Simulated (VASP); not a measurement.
Output of a VASP run:

**OSZICAR**
```
       N       E                     dE             d eps       ncg     rms          rms(c)
DAV:   1     0.459639434605E+02    0.45964E+02   -0.63818E+03  2244   0.109E+03
DAV:   2    -0.109187659944E+02   -0.56883E+02   -0.53134E+02  2922   0.214E+02
DAV:   3    -0.137287525353E+02   -0.28100E+01   -0.27333E+01  3005   0.373E+01
DAV:   4    -0.137802440913E+02   -0.51492E-01   -0.50390E-01  3075   0.494E+00
DAV:   5    -0.137817374187E+02   -0.14933E-02   -0.14698E-02  3044   0.614E-01    0.215E+01
DAV:   6    -0.136303827743E+02    0.15135E+00   -0.46731E-01  2709   0.393E+00    0.140E+01
DAV:   7    -0.136361054669E+02   -0.57227E-02   -0.13630E-01  3259   0.259E+00    0.157E+00
DAV:   8    -0.136307261086E+02    0.53794E-02   -0.31158E-02  2646   0.110E+00    0.254E-01
DAV:   9    -0.136307511598E+02   -0.25051E-04   -0.13001E-03  2781   0.313E-01    0.154E-01
DAV:  10    -0.136307534117E+02   -0.22518E-05   -0.29398E-05  2986   0.470E-02    0.613E-02
DAV:  11    -0.136307549916E+02   -0.15799E-05   -0.11424E-05  3027   0.257E-02    0.396E-02
DAV:  12    -0.136307542027E+02    0.78896E-06   -0.15697E-06  2777   0.989E-03    0.100E-02
DAV:  13    -0.136307540874E+02    0.11522E-06   -0.42536E-07  2832   0.502E-03    0.125E-03
DAV:  14    -0.136307541303E+02   -0.42854E-07   -0.29043E-08  1653   0.144E-03
   1 F= -.13630754E+02 E0= -.13630951E+02  d E =0.589691E-03
```

File OUTCAR:
```
------------------------ aborting loop because EDIFF is reached ----------------------------------------
  FORCE on cell =-STRESS in cart. coord.  units (eV):
  Direction    XX          YY          ZZ          XY          YZ          ZX
  --------------------------------------------------------------------------------------
  Total       -0.4975644     -1.9504862     -1.9504862     -0.0000000      0.0000000      0.0000000
  in kB      -17.9775415    -70.4731851    -70.4731851     -0.0000000      0.0000000      0.0000000
  external PRESSURE =     -52.9746373 kB  Pullay stress =       0.0000000 kB
  volume of cell :       44.34
      direct lattice vectors                 reciprocal lattice vectors
     0.000000000  2.837128015  2.837128015    -0.181521594  0.176234557  0.176234557
     2.754493218  0.000000000  2.837128015     0.181521594 -0.176234557  0.176234557
     2.754493218  2.837128015  0.000000000     0.181521594  0.176234557 -0.176234557
  FREE ENERGIE OF THE ION-ELECTRON SYSTEM (eV)
  ---------------------------------------------------
  free  energy   TOTEN  =       -13.6307541303 eV

  energy  without entropy=      -13.6313438211  energy(sigma->0) =      -13.63095069
```
(Selected blocks of OUTCAR.)

POSCAR:
```
GdS
1
    0.0000000000     2.8371280150     2.8371280150
    2.7544932184     0.0000000000     2.8371280150
    2.7544932184     2.8371280150     0.0000000000
Gd S
1 1
Direct
  0.0000000000   0.0000000000   0.0000000000
  0.5000000000   0.5000000000   0.5000000000
```

Question: Reconstruct the remaining input files.

Answer: Several could match; the one computed here: the input of the run itself, PBEsol GGA, plane waves, VASP's PBE PAW potentials (set 64).

### INCAR
```
ALGO  =  Normal
EDIFF  =  1E-7
ENCUT  =  480
GGA  =  PS
ISIF  =  2
ISMEAR  =  1
LASPH  =  .TRUE.
LCHARG  =  .FALSE.
LMAXMIX  =  6
LREAL  =  .FALSE.
LWAVE  =  .FALSE.
NELM  =  100
PREC  =  Accurate
SIGMA  =  0.1
SYSTEM  =  GdS
```

### KPOINTS
```
Automatic mesh
0
Gamma
10 10 10
0 0 0
```

POTCAR, in this order: Gd_3 S (PBE.64 set). Program: vasp_std.

The 4f electrons are frozen in the core of the lanthanide potential, so 4f levels, which can set the real gap, and their magnetism are missing.

The structure comes from a computed database's GdS entry (Fm-3m); how it stands against other phases isn't given here. This cell was strained or had an atom moved on purpose. The electron count is odd and the run is not spin-polarised, which forces a metal.
